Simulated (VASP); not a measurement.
Method: PBE GGA, VASP's PBE PAW potentials (set 64) (plane waves; VASP 6.6.1).

A VASP calculation is set up with these files.

**KPOINTS**
```
Automatic
0
G
 6 6 6
```

### POSCAR
```
BP
1
    0.0000000000     2.2700000000     2.2700000000
    2.2700000000     0.0000000000     2.2700000000
    2.2700000000     2.2700000000     0.0000000000
B P
1 1
Direct
  0.0000000000   0.0000000000   0.0000000000
  0.2500000000   0.2500000000   0.2500000000
```

**INCAR**
```
! general
SYSTEM  = BP
PREC    = Normal
ENCUT   = 500
LREAL   = .FALSE.
LASPH   = .TRUE.
NBANDS  = 120

! electronic loop
EDIFF   = 1E-8
NELM    = 1
ALGO    = Exact

! smearing
ISMEAR  = 0
SIGMA   = 0.01

! functional
GGA     = PE

! output
LWAVE   = .TRUE.
LCHARG  = .FALSE.

! other
LOPTICS = .TRUE.
```

POTCAR, in this order: B_GW P_GW (PBE.64 set). Program: vasp_std. Read from the step before: WAVECAR.

Output of the run:

**OUTCAR**
```
 ion  position               nearest neighbor table
   1  0.000  0.000  0.000-   2 1.97   2 1.97   2 1.97   2 1.97
   2  0.250  0.250  0.250-   1 1.97   1 1.97   1 1.97   1 1.97
  LATTYP: Found a face centered cubic cell.
 ALAT       =     4.5400000000
 Subroutine PRICEL returns:
 Original cell was already a primitive cell.
 Subroutine GETGRP returns: Found 24 space group operations
The static configuration has the point symmetry T_d .
The dynamic configuration has the point symmetry T_d .
 Subroutine INISYM returns: Found 24 space group operations
 Subroutine IBZKPT returns following result:
 Found     16 irreducible k-points:

 Following reciprocal coordinates:
            Coordinates               Weight
  0.000000  0.000000  0.000000      1.000000
  0.166667  0.000000  0.000000      8.000000
  0.333333  0.000000  0.000000      8.000000
  0.500000  0.000000  0.000000      4.000000
  0.166667  0.166667  0.000000      6.000000
  0.333333  0.166667  0.000000     24.000000
  0.500000  0.166667  0.000000     24.000000
 -0.333333  0.166667  0.000000     24.000000
 -0.166667  0.166667  0.000000     12.000000
  0.333333  0.333333  0.000000      6.000000
  0.500000  0.333333  0.000000     24.000000
 -0.333333  0.333333  0.000000     12.000000
  0.500000  0.500000  0.000000      3.000000
  0.500000  0.333333  0.166667     24.000000
 -0.333333  0.333333  0.166667     24.000000
 -0.333333  0.500000  0.166667     12.000000
   k-points           NKPTS =     16   k-points in BZ     NKDIM =     16   number of bands    NBANDS=    120
   number of dos      NEDOS =    301   number of ions     NIONS =      2
   total plane-waves  NPLWV =   5832
   dimension x,y,z NGX =    18 NGY =   18 NGZ =   18
   dimension x,y,z NGXF=    36 NGYF=   36 NGZF=   36
   ions per type =               1   1
   PREC   = normal    normal or accurate (medium, high low for compatibility)
   ISTART =      1    job   : 0-new  1-cont  2-samecut
...
```

OSZICAR:
```
       N       E                     dE             d eps       ncg     rms          rms(c)
DIA:   1    -0.129007396586E+02   -0.12901E+02    0.00000E+00     0   0.000E+00
   1 F= -.12900740E+02 E0= -.12900740E+02  d E =0.000000E+00
 imaginary and real dielectric function
```

**OUTCAR**
```


 plasma frequency squared (from intraband transitions) (eV^2)
  --------------------------------------------------------------------------------------
       0.000       0.000       0.000
       0.000       0.000       0.000
       0.000       0.000       0.000

 plasma frequency squared (from interband transitions, int dw w eps(2)(w)) (eV^2)
  --------------------------------------------------------------------------------------
     481.894       0.000       0.000      -0.000       0.000      -0.000
       0.000       0.000     481.894       0.000       0.000       0.000
       0.000       0.000       0.000      -0.000     481.894       0.000
```
(Selected blocks of OUTCAR.)

File OUTCAR:
```
 val. band max:        7.1215013460   @ k =   0.0000   0.0000   0.0000

 cond. band min:       8.4584167354   @ k =   0.5000   0.5000   0.0000



 k-point     1 :       0.0000    0.0000    0.0000
  band No.  band energies     occupation
      1      -8.3287      2.00000
      2       7.1215      2.00000
      3       7.1215      2.00000
      4       7.1215      2.00000
      5      10.5227      0.00000
      6      10.5227      0.00000
      7      10.5227      0.00000
      8      14.4768      0.00000
      9      18.6363      0.00000
     10      19.1369      0.00000
     11      19.1369      0.00000
     12      22.7989      0.00000
     13      22.7989      0.00000
     14      22.7989      0.00000
     15      28.6438      0.00000
     16      37.4680      0.00000
     17      37.4680      0.00000
     18      37.4680      0.00000
     19      43.7270      0.00000
     20      43.7270      0.00000
     21      43.7270      0.00000
     22      44.6311      0.00000
     23      44.6311      0.00000
     24      49.8815      0.00000
     25      49.8815      0.00000
     26      49.8815      0.00000
     27      61.3531      0.00000
     28      61.3531      0.00000
     29      61.3531      0.00000
     30      61.6621      0.00000
     31      62.4160      0.00000
     32      62.4160      0.00000
     33      63.3461      0.00000
     34      63.3461      0.00000
     35      63.3461      0.00000
     36      70.1675      0.00000
     37      70.1675      0.00000
     38      70.1675      0.00000
     39      71.3372      0.00000
     40      71.6721      0.00000
     41      71.6721      0.00000
     42      72.6777      0.00000
     43      72.6777      0.00000
     44      72.6777      0.00000
     45      72.8165      0.00000
     46      72.8165      0.00000
     47      72.8165      0.00000
     48      73.9189      0.00000
     49      73.9189      0.00000
     50      73.9189      0.00000
     51      79.3404      0.00000
     52      79.3404      0.00000
...
```

This step diagonalises the Hamiltonian once, starting from the orbitals of the step before, to obtain many empty bands. It does not iterate to self-consistency itself, so its total energy is only as good as the orbitals it reads.

The compound is BP in the zinc blende structure. The cell was not relaxed at this level. The band edges in the log are the extremes over the 6×6×6 mesh only: the true conduction band minimum of BP lies on the line from Γ to X, short of X, so the gap read from this mesh is somewhat too large.
